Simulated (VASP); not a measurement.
Calculation: PBE GGA with D4 dispersion, VASP's PBE PAW potentials (set 64) (plane waves; VASP).

The input files of a VASP run:

**KPOINTS**
```
K-points
0
Gamma
  15 15 15
0 0 0
```

File POSCAR:
```
VN
1
    0.0000000000     2.0626522903     2.0626522903
    2.0626522903     0.0000000000     2.0626522903
    2.0626522903     2.0626522903     0.0000000000
V N
1 1
Direct
  0.0000000000   0.0000000000   0.0000000000
  0.5000000000   0.5000000000   0.5000000000
```

INCAR:
```
# general
SYSTEM  = VN
PREC    = Accurate
ENCUT   = 520
LREAL   = .FALSE.
LASPH   = .TRUE.

# electronic loop
EDIFF   = 1E-7
NELM    = 100
ALGO    = Normal
LMAXMIX = 4

# smearing
ISMEAR  = 1
SIGMA   = 0.1

# functional
GGA     = PE
IVDW    = 13

# ions
ISIF    = 2

# output
LWAVE   = .FALSE.
LCHARG  = .FALSE.
```

POTCAR, in this order: V_sv N (PBE.64 set). Program: vasp_std.

Task: What will the output report for the number of irreducible k-points (NKPTS), largest plane-wave count, number of space-group operations, FFT grid (NGX, NGY, NGZ)?

Result: 
| Quantity | Result |
|---|---|
| number of irreducible k-points (NKPTS) | 120 |
| largest plane-wave count | 495 |
| number of space-group operations | 48 |
| FFT grid (NGX, NGY, NGZ) | 24 × 24 × 24 |

The compound is VN in the rock salt structure, which distorts at low temperature. This cell is one point of a volume scan, at 1.03 of the reference volume. The run is not spin-polarised, so no magnetic state was tried. VASP warned that the highest band is occupied, so more bands are needed.
